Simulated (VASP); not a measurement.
VASP runs on LiH (rock salt) share one base input (PBE GGA, plane waves, VASP's PBE PAW potentials (set 64)) and change the settings named in each case.

KPOINTS:
```
Regular mesh
0
G
10 10 10
```

**POSCAR**
```
LiH
1.0
  0.0000000000   2.0808000000   2.0808000000
  2.0808000000   0.0000000000   2.0808000000
  2.0808000000   2.0808000000   0.0000000000
Li H
1 1
Cartesian
  0.0000000000   0.0000000000   0.0000000000
  2.0808000000   2.0808000000   2.0808000000
```

INCAR:
```
# general
SYSTEM  =  LiH
PREC    =  Accurate
ENCUT   =  520   # plane-wave cut-off (eV)
LREAL   =  F
LASPH   =  T

# electronic loop
EDIFF   =  1E-6
NELM    =  100   # most electronic steps
ALGO    =  Normal   # blocked Davidson

# smearing
ISMEAR  =  0
SIGMA   =  0.05   # width (eV)

# functional
GGA     =  PE

# ions
ISIF    =  2   # forces and stress, cell fixed

# output
LWAVE   =  F
LCHARG  =  F
```

POTCAR, in this order: Li_sv H (PBE.64 set). Program: vasp_std.

```csv
change,pressure (GPa),−TS (eV)
base run,-3.60,0.0000
"ISMEAR = 1, SIGMA = 0.01",-3.60,0.0000
"ISMEAR = 2, SIGMA = 0.1",-3.60,0.0000
"ISMEAR = 1, SIGMA = 0.1",-3.60,0.0001
"ISMEAR = -1, SIGMA = 0.2",-3.60,-0.0001
"ISMEAR = 1, SIGMA = 0.3",-3.61,0.0016
SIGMA = 0.5,-3.60,0.0000
"ISMEAR = -5, SIGMA removed",-3.60,0.0000
"ISMEAR = -4, SIGMA removed",-3.60,0.0000
```

The compound is LiH in the rock salt structure. The cell was not relaxed at this level.
